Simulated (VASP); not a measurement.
Level of theory: HSE06 screened hybrid, VASP's PBE PAW potentials (set 64) (plane waves; VASP).

The input files of a VASP run:

KPOINTS:
```
K-points
0
G
  6 6 6
0 0 0
```

**INCAR**
```
# general
SYSTEM    =  Al2O
PREC      =  Accurate
ENCUT     =  500
LREAL     =  .FALSE.
LASPH     =  .TRUE.
ISYM      =  3

# electronic loop
EDIFF     =  1E-6
NELM      =  60
ALGO      =  Normal

# smearing
ISMEAR    =  0
SIGMA     =  0.05

# functional
GGA       =  PE
LHFCALC   =  .TRUE.
AEXX      =  0.25
HFSCREEN  =  0.2
PRECFOCK  =  Fast

# ions
ISIF      =  2

# output
LWAVE     =  .FALSE.
LCHARG    =  .FALSE.
```

**KPOINTS_OPT**
```
k-points along high-symmetry lines
11
Line-mode
Reciprocal
  0.000000   0.000000   0.000000 ! GAMMA
  0.500000   0.000000   0.500000 ! X

  0.500000   0.000000   0.500000 ! X
  0.625000   0.250000   0.625000 ! U

  0.375000   0.375000   0.750000 ! K
  0.000000   0.000000   0.000000 ! GAMMA

  0.000000   0.000000   0.000000 ! GAMMA
  0.500000   0.500000   0.500000 ! L

  0.500000   0.500000   0.500000 ! L
  0.500000   0.250000   0.750000 ! W

  0.500000   0.250000   0.750000 ! W
  0.500000   0.000000   0.500000 ! X
```

**POSCAR**
```
Al2O
1
    0.0000000000     2.8472860472     2.8472860472
    2.8472860472     0.0000000000     2.8472860472
    2.8472860472     2.8472860472     0.0000000000
O Al
1 2
Direct
  1.0000000000   0.0000000000   1.0000000000
  0.2500000000   0.2500000000   0.2500000000
  0.7500000000   0.7500000000   0.7500000000
```

POTCAR, in this order: O Al (PBE.64 set). Program: vasp_std. Read from the step before: WAVECAR.

Output

File OUTCAR:
```
 ion  position               nearest neighbor table
   1  0.000  0.000  0.000-   3 2.47   3 2.47   3 2.47   2 2.47   2 2.47   2 2.47   3 2.47   2 2.47
  LATTYP: Found a face centered cubic cell.
 ALAT       =     5.6945720944
 Subroutine PRICEL returns:
 Original cell was already a primitive cell.
 Subroutine GETGRP returns: Found 48 space group operations
The static configuration has the point symmetry O_h .
The dynamic configuration has the point symmetry O_h .
 Subroutine INISYM returns: Found 48 space group operations
 Subroutine IBZKPT returns following result:
 Found     16 irreducible k-points:

 Following reciprocal coordinates:
            Coordinates               Weight
  0.000000  0.000000  0.000000      1.000000
  0.166667  0.000000  0.000000      8.000000
  0.333333  0.000000  0.000000      8.000000
  0.500000  0.000000  0.000000      4.000000
  0.166667  0.166667  0.000000      6.000000
  0.333333  0.166667  0.000000     24.000000
  0.500000  0.166667  0.000000     24.000000
 -0.333333  0.166667  0.000000     24.000000
 -0.166667  0.166667  0.000000     12.000000
  0.333333  0.333333  0.000000      6.000000
...
```

OSZICAR:
```
       N       E                     dE             d eps       ncg     rms          rms(c)
DAV:   1    -0.143585640067E+02   -0.14359E+02   -0.13278E+00   428   0.727E+00    0.131E+01
DAV:   2    -0.143430472650E+02    0.15517E-01   -0.10921E-01   346   0.306E+00    0.836E+00
DAV:   3    -0.143445420283E+02   -0.14948E-02   -0.66187E-03   356   0.764E-01    0.550E+00
DAV:   4    -0.143425526969E+02    0.19893E-02   -0.85344E-03   336   0.774E-01    0.330E+00
DAV:   5    -0.143423279594E+02    0.22474E-03   -0.35149E-04   326   0.166E-01    0.187E+00
DAV:   6    -0.143422339799E+02    0.93979E-04   -0.56434E-04   380   0.154E-01    0.105E+00
DAV:   7    -0.143421909691E+02    0.43011E-04   -0.96457E-05   340   0.919E-02    0.599E-01
DAV:   8    -0.143421884468E+02    0.25223E-05   -0.35384E-05   328   0.486E-02    0.323E-01
DAV:   9    -0.143421832193E+02    0.52275E-05   -0.14202E-05   326   0.261E-02    0.177E-01
DAV:  10    -0.143421836449E+02   -0.42559E-06   -0.95756E-07   170   0.835E-03
   1 F= -.14342184E+02 E0= -.14339104E+02  d E =-.615908E-02
       N       E                     dE             ncg
       N       E                     dE             ncg
       N       E                     dE             ncg
       N       E                     dE             ncg
       N       E                     dE             ncg
```

OUTCAR:
```
------------------------ aborting loop because EDIFF is reached ----------------------------------------
  FORCE on cell =-STRESS in cart. coord.  units (eV):
  Direction    XX          YY          ZZ          XY          YZ          ZX
  --------------------------------------------------------------------------------------
  Total       -0.3408387     -0.3408387     -0.3408387     -0.0000000      0.0000000     -0.0000000
  in kB      -11.8286779    -11.8286779    -11.8286779     -0.0000000      0.0000000     -0.0000000
  external PRESSURE =     -11.8286779 kB  Pullay stress =       0.0000000 kB
  volume of cell :       46.17
      direct lattice vectors                 reciprocal lattice vectors
     0.000000000  2.847286047  2.847286047    -0.175605820  0.175605820  0.175605820
     2.847286047  0.000000000  2.847286047     0.175605820 -0.175605820  0.175605820
     2.847286047  2.847286047  0.000000000     0.175605820  0.175605820 -0.175605820
 POSITION                                       TOTAL-FORCE (eV/Angst)
 -----------------------------------------------------------------------------------
      0.00000      0.00000      0.00000        -0.000000      0.000000      0.000000
      1.42364      1.42364      1.42364         0.000000      0.000000      0.000000
      4.27093      4.27093      4.27093        -0.000000     -0.000000     -0.000000
 -----------------------------------------------------------------------------------
    total drift:                               -0.000000     -0.000000     -0.000000
  FREE ENERGIE OF THE ION-ELECTRON SYSTEM (eV)
  ---------------------------------------------------
  free  energy   TOTEN  =       -14.3421836449 eV

  energy  without entropy=      -14.3360245652  energy(sigma->0) =      -14.33910411

  exchange ACFDT corr.  =         0.00000000  see jH, gK, PRB 81, 115126
```
(Selected blocks of OUTCAR.)

### OUTCAR
```
 val. band max:        6.2653887077   @ k =  -0.3333   0.3333   0.1667

 cond. band min:       6.4270486469   @ k =  -0.3333   0.5000   0.1667


 Fermi energy:         6.2685366005

 k-point     1 :       0.0000    0.0000    0.0000
  band No.  band energies     occupation
      1     -15.1338      2.00000
      2      -1.8695      2.00000
      3       0.9466      2.00000
      4       0.9466      2.00000
      5       0.9467      2.00000
      6       8.3122      0.00000
      7       8.3122      0.00000
      8       8.3122      0.00000
      9      11.1542      0.00000
     10      13.3958      0.00000

 k-point     2 :       0.1667    0.0000    0.0000
  band No.  band energies     occupation
      1     -15.0713      2.00000
      2      -2.2103      2.00000
      3       0.8475      2.00000
      4       0.8475      2.00000
      5       1.3356      2.00000
      6       6.9443      0.00000
      7       8.5419      0.00000
      8       8.5419      0.00000
      9      11.8761      0.00000
     10      11.8761      0.00000

 k-point     3 :       0.3333    0.0000    0.0000
  band No.  band energies     occupation
      1     -14.9433      2.00000
      2      -2.6961      2.00000
      3       0.6684      2.00000
      4       0.6685      2.00000
      5       1.6321      2.00000
      6       6.0245      2.00000
      7       8.6263      0.00000
      8       8.6263      0.00000
      9      11.3313      0.00000
     10      11.6017      0.00000

 k-point     4 :       0.5000    0.0000    0.0000
  band No.  band energies     occupation
      1     -14.8775      2.00000
      2      -2.8865      2.00000
      3       0.5870      2.00000
      4       0.5870      2.00000
      5       1.5527      2.00000
      6       5.9955      2.00000
      7       8.4858      0.00000
      8       8.4858      0.00000
      9      11.1910      0.00000
     10      11.9550      0.00000

 k-point     5 :       0.1667    0.1667    0.0000
...
```

The structure comes from a measured Al2O entry (Fm-3m) of the Crystallography Open Database, whose conditions weren't checked. It was relaxed first, which changed the volume by +50 %, so the cell computed here is a hypothetical one, far from the measured entry. It is a metal in this run: bands are partly filled at the Fermi energy, and the lines "val. band max" and "cond. band min" don't mark a band gap. The k-mesh is coarse (spacing up to 0.32 per Å, 2π included), so the numbers may not be converged in it. The cell's shape comes from a PBE relaxation.
